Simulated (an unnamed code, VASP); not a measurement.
# Cross-check of GeF2 between VASP and the unnamed code, part 3 of 3

Wanted: the spread between two codes on one cell, functional and k mesh. The cell is generated by rule, not measured, and may not be a known phase. The cell is taken from a series of runs on this material, whose earlier steps may have relaxed, scaled, displaced or heated it; both programs get it as it stands.

VASP 6.6.1 and the unnamed code.

So far: Starting point; the unnamed code: zone-centre phonons, PBEsol; VASP: zone-centre phonons, PBEsol.

## (3) VASP: zone-centre phonons, PBEsol (continued)

Level of this step: PBEsol; plane waves and PAW (Ge_d, F); invented cell (VASP).

Numbers of over 12 decimals in the logs are rounded to 6 here.

Parts of OUTCAR (step 3):

```text
ion  position               nearest neighbor table
   1  0.000  0.000  0.000-   2 2.36   3 2.36   3 2.36   3 2.36   3 2.36   2 2.36   2 2.36   2 2.36

  LATTYP: Found a face centered cubic cell.
 ALAT       =     5.4533544502

 Subroutine GETGRP returns: Found 48 space group operations
 (whereof 48 operations were pure point group operations)

The static configuration has the point symmetry O_h .

 Found     29 irreducible k-points:

   k-points           NKPTS =     29   k-points in BZ     NKDIM =     29   number of bands    NBANDS=     20

   dimension x,y,z NGX =    32 NGY =   32 NGZ =   32
   dimension x,y,z NGXF=    64 NGYF=   64 NGZF=   64

   ENCUT  =  600.0 eV  44.10 Ry    6.64 a.u.   7.70  7.70  7.70*2*pi/ulx,y,z

   NELECT =      28.0000    total number of electrons

 k-points in reciprocal lattice and weights: Automatic mesh
   0.00000000  0.00000000  0.00000000       0.002
   0.12500000  0.00000000  0.00000000       0.016
   0.25000000  0.00000000  0.00000000       0.016
   0.37500000  0.00000000  0.00000000       0.016
   0.50000000  0.00000000  0.00000000       0.008
   0.12500000  0.12500000  0.00000000       0.012
   0.25000000  0.12500000  0.00000000       0.047
   0.37500000  0.12500000  0.00000000       0.047
   0.50000000  0.12500000  0.00000000       0.047
[...]
-0.37500000  0.50000000  0.12500000       0.023
  -0.25000000  0.50000000  0.25000000       0.012

 average (electrostatic) potential at core
       1 -76.0665       2 -76.2867       3 -76.2867

  Total       -0.0586760     -0.0586760     -0.0586760     -0.0000000      0.0000000      0.0000000
  in kB       -2.3186732     -2.3186732     -2.3186732     -0.0000000      0.0000000      0.0000000
  external PRESSURE =      -2.3186732 kB  Pullay stress =       0.0000000 kB

  energy-cutoff  :      600.00
  volume of cell :       40.54
      direct lattice vectors                 reciprocal lattice vectors
     0.000000000  2.726677225  2.726677225    -0.183373373  0.183373373  0.183373373
     2.726677225  0.000000000  2.726677225     0.183373373 -0.183373373  0.183373373
     2.726677225  2.726677225  0.000000000     0.183373373  0.183373373 -0.183373373

 POSITION                                       TOTAL-FORCE (eV/Angst)
 -----------------------------------------------------------------------------------
      0.00000      0.00000      0.00000        -0.000000      0.000000     -0.000000
      1.36334      1.36334      1.36334         0.000000     -0.000000     -0.000000
      4.09002      4.09002      4.09002         0.000000     -0.000000      0.000000
 -----------------------------------------------------------------------------------
    total drift:                                0.000000     -0.000000      0.000000

 MACROSCOPIC STATIC DIELECTRIC TENSOR (including local field effects in DFT)
 ------------------------------------------------------
           3.887254     0.000000     0.000000
           0.000000     3.887254    -0.000000
           0.000000     0.000000     3.887254
 ------------------------------------------------------

 PIEZOELECTRIC TENSOR (including local field effects)  for field in x, y, z        (C/m^2)
          XX          YY          ZZ          XY          YZ          ZX
  --------------------------------------------------------------------------------
  x     0.00000     0.00000     0.00000     0.00000     0.00000     0.00000
  y     0.00000     0.00000     0.00000     0.00000     0.00000     0.00000
  z     0.00000     0.00000     0.00000     0.00000     0.00000     0.00000

 BORN EFFECTIVE CHARGES (including local field effects) (in |e|, cummulative output)
 ---------------------------------------------------------------------------------
 ion    1
    1     3.50293     0.00000     0.00000
    2     0.00000     3.50293     0.00000
    3     0.00000     0.00000     3.50293
 ion    2
    1    -1.75146     0.00000     0.00000
    2     0.00000    -1.75146     0.00000
    3     0.00000     0.00000    -1.75146
 ion    3
    1    -1.75146     0.00000     0.00000
    2     0.00000    -1.75146     0.00000
    3     0.00000     0.00000    -1.75146

 Eigenvectors and eigenvalues of the dynamical matrix
 ----------------------------------------------------

   1 f  =    7.759815 THz    48.756353 2PiTHz  258.839552 cm-1    32.092000 meV
             X         Y         Z           dx          dy          dz
      0.000000  0.000000  0.000000     0.000000    0.000000   -0.000000
      1.363339  1.363339  1.363339    -0.707107   -0.000063    0.000000
      4.090016  4.090016  4.090016     0.707107    0.000063    0.000000

   2 f  =    7.759815 THz    48.756353 2PiTHz  258.839552 cm-1    32.092000 meV
             X         Y         Z           dx          dy          dz
      0.000000  0.000000  0.000000     0.000000   -0.000000    0.000000
      1.363339  1.363339  1.363339    -0.000000    0.000000    0.707107
      4.090016  4.090016  4.090016     0.000000   -0.000000   -0.707107

   3 f  =    7.759815 THz    48.756353 2PiTHz  258.839552 cm-1    32.092000 meV
             X         Y         Z           dx          dy          dz
      0.000000  0.000000  0.000000    -0.000000   -0.000000   -0.000000
      1.363339  1.363339  1.363339     0.000063   -0.707107   -0.000000
      4.090016  4.090016  4.090016    -0.000063    0.707107   -0.000000

   4 f  =    0.072011 THz     0.452461 2PiTHz    2.402044 cm-1     0.297815 meV
             X         Y         Z           dx          dy          dz
      0.000000  0.000000  0.000000     0.000183    0.001894   -0.823014
      1.363339  1.363339  1.363339     0.000089    0.000924   -0.401648
      4.090016  4.090016  4.090016     0.000089    0.000924   -0.401648

   5 f  =    0.072011 THz     0.452461 2PiTHz    2.402044 cm-1     0.297815 meV
             X         Y         Z           dx          dy          dz
      0.000000  0.000000  0.000000     0.796293    0.208020    0.000656
      1.363339  1.363339  1.363339     0.388608    0.101518    0.000320
      4.090016  4.090016  4.090016     0.388608    0.101518    0.000320

   6 f  =    0.072011 THz     0.452461 2PiTHz    2.402044 cm-1     0.297815 meV
             X         Y         Z           dx          dy          dz
      0.000000  0.000000  0.000000    -0.208020    0.796291    0.001786
      1.363339  1.363339  1.363339    -0.101518    0.388607    0.000872
      4.090016  4.090016  4.090016    -0.101518    0.388607    0.000872

   7 f/i=    3.249889 THz    20.419656 2PiTHz  108.404636 cm-1    13.440456 meV
             X         Y         Z           dx          dy          dz
      0.000000  0.000000  0.000000     0.000455    0.033673   -0.567019
      1.363339  1.363339  1.363339    -0.000467   -0.034500    0.580937
      4.090016  4.090016  4.090016    -0.000467   -0.034500    0.580937

   8 f/i=    3.249889 THz    20.419656 2PiTHz  108.404636 cm-1    13.440456 meV
             X         Y         Z           dx          dy          dz
      0.000000  0.000000  0.000000     0.567962    0.007914    0.000926
      1.363339  1.363339  1.363339    -0.581903   -0.008108   -0.000949
      4.090016  4.090016  4.090016    -0.581903   -0.008108   -0.000949

   9 f/i=    3.249889 THz    20.419656 2PiTHz  108.404636 cm-1    13.440456 meV
             X         Y         Z           dx          dy          dz
      0.000000  0.000000  0.000000    -0.007955    0.566964    0.033664
      1.363339  1.363339  1.363339     0.008150   -0.580880   -0.034490
      4.090016  4.090016  4.090016     0.008150   -0.580880   -0.034490

 MACROSCOPIC STATIC DIELECTRIC TENSOR IONIC CONTRIBUTION
 ------------------------------------------------------
          -0.000000     0.000000    -0.000000
           0.000000    -0.000000    -0.000000
          -0.000000    -0.000000     0.000000
 ------------------------------------------------------

 ELASTIC MODULI CONTR FROM IONIC RELAXATION (kBar)
 Direction    XX          YY          ZZ          XY          YZ          ZX
 --------------------------------------------------------------------------------
 XX          -0.0000      0.0000      0.0000     -0.0000     -0.0000      0.0000
 YY           0.0000     -0.0000      0.0000      0.0000      0.0000     -0.0000
 ZZ           0.0000      0.0000     -0.0000      0.0000     -0.0000     -0.0000
 XY          -0.0000      0.0000      0.0000    -35.4417     -0.0000      0.0000
 YZ          -0.0000      0.0000     -0.0000     -0.0000    -35.4417      0.0000
 ZX           0.0000     -0.0000     -0.0000      0.0000      0.0000    -35.4417
 --------------------------------------------------------------------------------

 PIEZOELECTRIC TENSOR IONIC CONTR  for field in x, y, z        (C/m^2)
          XX          YY          ZZ          XY          YZ          ZX
  --------------------------------------------------------------------------------
  x     0.00000    -0.00000     0.00000     0.00000     0.00000    -0.00000
  y    -0.00000    -0.00000     0.00000     0.00000     0.00000     0.00000
  z     0.00000     0.00000    -0.00000     0.00000    -0.00000    -0.00000
```

With imaginary modes the cell is no minimum, so the ionic parts of its dielectric, piezoelectric and elastic tensors have no meaning.

## (4) Differences

Known differences besides the potentials themselves: fixed occupations in the unnamed code, narrow Gaussian smearing in VASP; VASP's response is taken on the typed mesh, the unnamed code refines its own for the field response alone; the cutoff is 420 eV in the unnamed code and 600 eV in VASP; the unnamed code makes its cores anew for this functional, VASP keeps those of its PBE data sets. Total energies have different zeros and are not compared.

Compared:

| quantity | unnamed code | VASP | difference |
| --- | --- | --- | --- |
| ε∞ xx | 3.90 | 3.89 | +0.21 % |
| ε∞ yy | 3.90 | 3.89 | +0.21 % |
| ε∞ zz | 3.90 | 3.89 | +0.21 % |
| Born charge of Ge1 (mean of the diagonal) (e) | 3.51 | 3.50 | +0.01 |
| Born charge of F2 (mean of the diagonal) (e) | -1.76 | -1.75 | 0.00 |
| optical mode 1 to 3 (imaginary, printed as negative) (cm⁻¹) | -112.5 | -108.4 | -4.1 |
| optical mode 4 to 6 (cm⁻¹) | 260.6 | 258.8 | +0.68 % |

Modes are paired by rising frequency, not by their patterns, so a pair may set unlike modes beside each other; they are those without the splitting of longitudinal modes.

## (5) Results

```
r.m.s. difference of the optical zone-centre modes, each program's sorted by frequency (zone-centre phonons, PBEsol) : 3.2 cm⁻¹
difference in optical mode 4 to 6 (zone-centre phonons, PBEsol)                                                      : +0.7 %
```

**Reading.** The r.m.s. difference of the optical zone-centre modes, each program's sorted by frequency is 3.2 cm⁻¹ (zone-centre phonons, PBEsol). Among the rows given in per cent, the largest difference of the zone-centre phonons, PBEsol pair is in optical mode 4 to 6, +0.7 %. How closely two codes agree says nothing of how well the functional describes the real material.

Run times and hardware (PBEsol, GeF2, 3 atoms, k-mesh 8×8×8), on shared hosts:

| program | run | cutoff | hardware | wall time |
| --- | --- | --- | --- | --- |
| VASP | DFPT phonons and dielectric response | 600 eV | 2 MPI ranks of Intel Xeon Platinum 8259CL at 2.50GHz (Skylake/Cascade Lake) | not given |
| unnamed code | DFPT phonons and Raman tensors | 420 eV | 4 threads of Arm Neoverse V1 | 96 s |

[Lines on the potential files, build, host, timing and source positions are cut from VASP's logs without a mark.]

[Logs are printed without paths, hosts, clocks, repeated set-up lines and the standing remarks that a program may print on its own settings, such as how far it seeks lower states.]

[Hosts, paths, dates, database ids (printed as entryN), source tags and the programs' standing remarks are cut or masked in the printed files.]

[VASP runs that did not converge can be left out without a line of their own.]
